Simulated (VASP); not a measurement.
# CdSn2 (I4/mmm) in VASP: single point with r2SCAN

Aim: the single point of CdSn2 with r2SCAN.

All numbers are computed with VASP 6.6.1; they aren't measurements. Logs are shortened: lines on timing, memory, paths and dates and some standing lists are left out, and cuts for length are marked.

## 1. The cell of the first run

The structure is tetragonal, space group I4/mmm (No. 139). Conventional cell: a = 3.193 Å, b = 3.193 Å, c = 15.158 Å, α = 90.00°, β = 90.00°, γ = 90.00°. Within 4.2 Å of Sn (site symmetry 4mm) lie 8 Sn at 3.19 to 3.59 Å and 4 Cd at 3.29 Å. Cd (site symmetry 4/mmm) has 4 Cd at 3.19 Å and 8 Sn at 3.29 Å within 4.2 Å.

## 2. Single point, r2SCAN

POSCAR

```
CdSn2
1.0
   -1.5966164600      1.5966164600      7.5788347224
    1.5966164600     -1.5966164600      7.5788347224
    1.5966164600      1.5966164600     -7.5788347224
Sn Cd
2 1
Direct
    0.6581162040      0.6581162040      0.0000000000
    0.3418837960      0.3418837960      0.0000000000
    0.0000000000      0.0000000000      0.0000000000
```

INCAR.step1

```
SYSTEM = CdSn2
PREC = Accurate
ENCUT = 520
ISMEAR = 1
SIGMA = 0.2
LREAL = .FALSE.
LASPH = .TRUE.
NELM = 100
NBANDS = 27
GGA = PE
ALGO = Normal
EDIFF = 1E-4
LWAVE = .TRUE.
LCHARG = .FALSE.
KPAR = 4
```

INCAR.step2

```
SYSTEM = CdSn2
PREC = Accurate
ENCUT = 520
EDIFF = 1E-6
ISMEAR = 1
SIGMA = 0.2
LREAL = .FALSE.
LASPH = .TRUE.
NELM = 100
ALGO = Normal
ISIF = 2
LWAVE = .FALSE.
LCHARG = .TRUE.
METAGGA = R2SCAN
LMIXTAU = .TRUE.
LVHAR = .TRUE.
NBANDS = 27
ISTART = 1
KPAR = 4
```

KPOINTS

```
regular mesh
0
G
  20 20 20
  0 0 0
```

Potentials or basis: VASP PAW PBE potentials, release 64 (Sn_d, Cd).

Run with:

```bash
cat potpaw_PBE.64/Sn_d/POTCAR potpaw_PBE.64/Cd/POTCAR > POTCAR
cp INCAR.step1 INCAR
mpirun -np 4 vasp_std > vasp.out
cp INCAR.step2 INCAR
mpirun -np 4 vasp_std > vasp.out
```

OUTCAR:

```text
SYSTEM = CdSn2
   PREC = Accurate
   ENCUT = 520
   EDIFF = 1E-6
   ISMEAR = 1
   LREAL = .FALSE.
   LASPH = .TRUE.
   NELM = 100
   ISIF = 2
   METAGGA = R2SCAN
   ISTART = 1

 ion  position               nearest neighbor table
   1  0.658  0.658  0.000-   3 3.29   3 3.29   3 3.29   3 3.29   2 3.59   2 3.59   2 3.59   2 3.59

   2  0.342  0.342  0.000-   3 3.29   3 3.29   3 3.29   3 3.29   1 3.59   1 3.59   1 3.59   1 3.59

   3  0.000  0.000  0.000-   1 3.29   1 3.29   1 3.29   2 3.29   2 3.29   2 3.29   1 3.29   2 3.29

  LATTYP: Found a body centered tetragonal cell.
 ALAT       =     3.1932329200
 C/A-ratio  =     4.7468098396

  Lattice vectors:

 A1 = (  -1.5966164600,   1.5966164600,   7.5788347224)
 A2 = (   1.5966164600,  -1.5966164600,   7.5788347224)
 A3 = (   1.5966164600,   1.5966164600,  -7.5788347224)

Analysis of symmetry for initial positions (statically):
=====================================================================
 Subroutine PRICEL returns:
 Original cell was already a primitive cell.

 Routine SETGRP: Setting up the symmetry group for a
 body centered tetragonal supercell.

 Subroutine GETGRP returns: Found 16 space group operations
 (whereof 16 operations were pure point group operations)
 out of a pool of 16 trial point group operations.

The static configuration has the point symmetry D_4h.

Analysis of symmetry for dynamics (positions and initial velocities):
=====================================================================
 Subroutine PRICEL returns:
 Original cell was already a primitive cell.

 Routine SETGRP: Setting up the symmetry group for a
 body centered tetragonal supercell.

 Subroutine GETGRP returns: Found 16 space group operations
 (whereof 16 operations were pure point group operations)
 out of a pool of 16 trial point group operations.

The dynamic configuration has the point symmetry D_4h.

 Subroutine INISYM returns: Found 16 space group operations
 (whereof 16 operations are pure point group operations),
 and found     1 'primitive' translations

----------------------------------------------------------------------------------------

                                     Primitive cell

  volume of cell :      77.2794

  direct lattice vectors                    reciprocal lattice vectors
    -1.596616460  1.596616460  7.578834722     0.000000000  0.313162248  0.065973203
     1.596616460 -1.596616460  7.578834722     0.313162248  0.000000000  0.065973203
     1.596616460  1.596616460 -7.578834722     0.313162248  0.313162248  0.000000000

  length of vectors
     7.908040465  7.908040465  7.908040465     0.320036025  0.320036025  0.442878299

  position of ions in fractional coordinates (direct lattice)
     0.658116204  0.658116204  0.000000000
     0.341883796  0.341883796  0.000000000
     0.000000000  0.000000000  0.000000000

  ion indices of the primitive-cell ions
   primitive index   ion index
                 1           1
                 2           2
                 3           3

----------------------------------------------------------------------------------------

 KPOINTS: regular mesh

Automatic generation of k-mesh.
 Grid dimensions read from file:
 generate k-points for:   20   20   20

 Generating k-lattice:

  Cartesian coordinates                     Fractional coordinates (reciprocal lattice)
     0.000000000  0.015658112  0.003298660     0.050000000  0.000000000 -0.000000000
     0.015658112  0.000000000  0.003298660     0.000000000  0.050000000 -0.000000000
     0.015658112  0.015658112  0.000000000     0.000000000  0.000000000  0.050000000

  Length of vectors
     0.016001801  0.016001801  0.022143915

  Shift w.r.t. Gamma in fractional coordinates (k-lattice)
     0.000000000  0.000000000  0.000000000

 Subroutine IBZKPT returns following result:
 ===========================================

 Found    641 irreducible k-points:

 Following reciprocal coordinates:
            Coordinates               Weight
  0.000000  0.000000  0.000000      1.000000
  0.050000  0.000000  0.000000      8.000000
  0.100000 -0.000000  0.000000      8.000000
  0.150000 -0.000000  0.000000      8.000000
  0.200000 -0.000000  0.000000      8.000000
  0.250000 -0.000000  0.000000      8.000000
[... 16 lines left out ...]
 -0.400000  0.050000 -0.000000     16.000000
 -0.350000  0.050000 -0.000000     16.000000
 [... further k-points ...]
   k-points           NKPTS =    641   k-points in BZ     NKDIM =    641   number of bands    NBANDS=     27
   number of dos      NEDOS =    301   number of ions     NIONS =      3
   total plane-waves  NPLWV = 216000
   dimension x,y,z NGX =    60 NGY =   60 NGZ =   60
   dimension x,y,z NGXF=   120 NGYF=  120 NGZF=  120
   ions per type =               2   1
   NGX,Y,Z   is equivalent  to a cutoff of  12.61, 12.61, 12.61 a.u.
   NGXF,Y,Z  is equivalent  to a cutoff of  25.23, 25.23, 25.23 a.u.
 SYSTEM =  CdSn2
   PREC   = accura    normal or accurate (medium, high low for compatibility)
   ISTART =      1    job   : 0-new  1-cont  2-samecut
   ICHARG =      0    charge: 1-file 2-atom 10-const
   ISPIN  =      1    spin polarized calculation?
   LNONCOLLINEAR =      F non collinear calculations
   LSORBIT =      F    spin-orbit coupling
   LASPH  =      T    aspherical Exc in radial PAW
   ENCUT  =  520.0 eV  38.22 Ry    6.18 a.u.  14.70 14.70 14.70*2*pi/ulx,y,z
   NELM   =    100;   NELMIN=  2; NELMDL=  0     # of ELM steps
   EDIFF  = 0.1E-05   stopping-criterion for ELM
   LREAL  =      F    real-space projection
   EDIFFG = 0.1E-04   stopping-criterion for IOM
   NSW    =      0    number of steps for IOM
   IBRION =     -1    ionic relax: 0-MD 1-quasi-New 2-CG
   NFREE  =      0    steps in history (QN), initial steepest desc. (CG)
   ISIF   =      2    stress and relaxation
   ISYM   =      2    0-nonsym 1-usesym 2-fastsym
   POTIM  = 0.5000    time-step for ionic-motion
   TEBEG  =    0.0;   TEEND  =   0.0 temperature during run
   PSTRESS=    0.0 pullay stress
   NELECT =      40.0000    total number of electrons
   NUPDOWN=      -1.0000    fix difference up-down
   EMIN   =  10.00;   EMAX   =-10.00  energy-range for DOS
   EFERMI =   0.00;   METHOD = LEGACY
   ISMEAR =     1;   SIGMA  =   0.20  broadening in eV -4-tet -1-fermi 0-gaus
   EFERMI_NEDOS =   21; number of points for ismear=-14 and -15
   IALGO  =     38    algorithm
   IMIX   =      4    mixing-type and parameters
     AMIX     =   0.40;   BMIX     =  1.00
     AMIX_MAG =   1.60;   BMIX_MAG =  1.00
  volume/ion in A,a.u.               =      25.76       173.84
  Fermi-wavevector in a.u.,A,eV,Ry     =   1.314439  2.483929 23.507448  1.727749
  Thomas-Fermi vector in A             =   2.444691
   LORBIT       =      0    0 simple, 1 ext, 2 COOP (PROOUT), +10 PAW based schemes
   METAGGA = R2SCAN    functional components
   LHFCALC =     F    Hartree Fock is set to
   AEXX    =    0.0000 exact exchange contribution
   IVDW    =     0    specifies the selected vdW correction
   LEPSILON=     F    determine dielectric tensor
   LRPA    =     F    only Hartree local field effects (RPA)
 non-spin polarized calculation
 Methfessel and Paxton  Order N= 1 SIGMA  =   0.20
  energy-cutoff  :      520.00
  volume of cell :       77.28
 maximum number of plane-waves:      2107
   NGX = 29   NGY = 29   NGZ = 29

 number of electron      40.0000007 magnetization

 Free energy of the ion-electron system (eV)
  ---------------------------------------------------
  ext. energy  EPLUGINS =         0.00000000
  ---------------------------------------------------
  free energy    TOTEN  =       -69.03937957 eV

  energy without entropy =      -69.03974005  energy(sigma->0) =      -69.03949973

 E-fermi :   6.4517     XC(G=0): -11.3095

 val. band max:        6.4483693067   @ k =  -0.3500   0.4500   0.1500
 cond. band min:       6.4530702902   @ k =  -0.4000   0.4500   0.2500
 fundamental gap:      0.0047009835
 Fermi energy:         6.4516648566

 k-point     1 :       0.0000    0.0000    0.0000
  band No.  band energies     occupation
      1     -15.9576      2.00000
      2     -15.9383      2.00000
      3     -15.8529      2.00000
      4     -15.8410      2.00000
      5     -15.7440      2.00000
      6     -15.7440      2.00000
[... 19 lines left out ...]
     26      15.1091      0.00000
     27      15.4885      0.00000

 k-point     2 :       0.0500    0.0000    0.0000
  band No.  band energies     occupation
      1     -15.9531      2.00000
      2     -15.9340      2.00000
      3     -15.8510      2.00000
      4     -15.8392      2.00000
      5     -15.7459      2.00000
      6     -15.7436      2.00000
[... 19 lines left out ...]
     26      15.5130      0.00000
     27      15.7122      0.00000

 k-point     3 :       0.1000   -0.0000    0.0000
  band No.  band energies     occupation
      1     -15.9409      2.00000
      2     -15.9225      2.00000
      3     -15.8446      2.00000
      4     -15.8333      2.00000
      5     -15.7512      2.00000
      6     -15.7423      2.00000
[... 19 lines left out ...]
     26      15.5501      0.00000
     27      15.9555      0.00000

 k-point     4 :       0.1500   -0.0000    0.0000
  band No.  band energies     occupation
      1     -15.9246      2.00000
      2     -15.9075      2.00000
      3     -15.8324      2.00000
      4     -15.8214      2.00000
      5     -15.7591      2.00000
      6     -15.7404      2.00000
[... 19 lines left out ...]
     26      14.9727      0.00000
     27      15.3234      0.00000
[... 516 lines left out ...]
      4     -15.8137      2.00000
      5     -15.7437      2.00000
      6     -15.7434      2.00000
[... 19 lines left out ...]
     26      13.9265      0.00000
     27      16.7889      0.00000

 k-point    23 :      -0.4000    0.0500   -0.0000
  band No.  band energies     occupation
      1     -15.8728      2.00000
      2     -15.8677      2.00000
      3     -15.8166      2.00000
      4     -15.8050      2.00000
      5     -15.7402      2.00000
      6     -15.7388      2.00000
[... 19 lines left out ...]
     26      13.8067      0.00000
     27      16.9530      0.00000

 k-point    24 :      -0.3500    0.0500   -0.0000
  band No.  band energies     occupation
      1     -15.8768      2.00000
      2     -15.8691      2.00000
      3     -15.8103      2.00000
      4     -15.7932      2.00000
      5     -15.7371      2.00000
      6     -15.7316      2.00000
[... 19 lines left out ...]
     26      13.4659      0.00000
     27      16.7385      0.00000

 [... further k-points ...]
[... 5 lines left out ...]
  --------------------------------------------------------------------------------------
  -------------------------------------------------------------------------------------
  Total        0.0384959      0.0384959      0.0498371      0.0000000      0.0000000      0.0000000
  in kB        0.7981071      0.7981071      1.0332358      0.0000000      0.0000000      0.0000000
  external PRESSURE =       0.8764833 kB  Pullay stress =       0.0000000 kB

 VOLUME and BASIS-vectors are now :
 -----------------------------------------------------------------------------
  energy-cutoff  :      520.00
  volume of cell :       77.28
      direct lattice vectors                 reciprocal lattice vectors
    -1.596616460  1.596616460  7.578834722     0.000000000  0.313162248  0.065973203
     1.596616460 -1.596616460  7.578834722     0.313162248  0.000000000  0.065973203
     1.596616460  1.596616460 -7.578834722     0.313162248  0.313162248  0.000000000

 POSITION                                       TOTAL-FORCE (eV/Angst)
 -----------------------------------------------------------------------------------
      0.00000      0.00000      9.97551        -0.000000     -0.000000      0.010181
      0.00000      0.00000      5.18216        -0.000000     -0.000000     -0.010181
      0.00000      0.00000      0.00000         0.000000      0.000000     -0.000000
 -----------------------------------------------------------------------------------
    total drift:                               -0.000000      0.000000     -0.000000

  FREE ENERGIE OF THE ION-ELECTRON SYSTEM (eV)
  ---------------------------------------------------
  free  energy   TOTEN  =       -69.0393795718 eV

  energy  without entropy=      -69.0397400470  energy(sigma->0) =      -69.03949973
```

Run time: 41 min. Hardware: 4 MPI ranks of Intel Xeon Platinum 8559C (Emerald Rapids), shared host; peak memory 1.5 GiB.

What came out:

```yaml
Free_energy: -69.0394 eV
Pressure: 0.1 GPa
Largest_force: 0.010 eV/Å
Band_gap_on_the_k_mesh: zero (band 20 reaches 10.86 eV, above the bottom of band 21 at 5.16 eV)
```

Forces in eV/Å, atoms in the order of the input:
```
Sn   0.000  0.000  0.010
Sn   0.000  0.000 -0.010
Cd   0.000  0.000  0.000
```

Levels at points of the mesh, in eV from the Fermi level:
```tsv
k point	band 16	band 17	band 18	band 19	band 20	band 21	band 22	band 23	band 24	band 25
(0.00, 0.00, 0.00)	-9.13	-8.95	-6.52	0.63	1.69	4.76	4.76	5.53	5.53	7.94
(0.50, 0.00, 0.00)	-7.50	-6.82	-4.67	-4.41	-1.65	-0.93	2.20	3.59	7.00	7.79
(0.50, 0.50, 0.00)	-3.82	-3.81	-2.94	-2.36	-1.80	-0.64	0.71	1.70	1.82	2.00
(0.50, 0.50, 0.50)	-9.13	-8.95	-3.85	-3.80	4.29	4.29	6.29	6.52	6.52	7.88
```

Caveat: the PAW data sets were made with another functional, which shifts forces and pressure a little; spin-orbit coupling is left out, which moves the levels of the heavy elements.
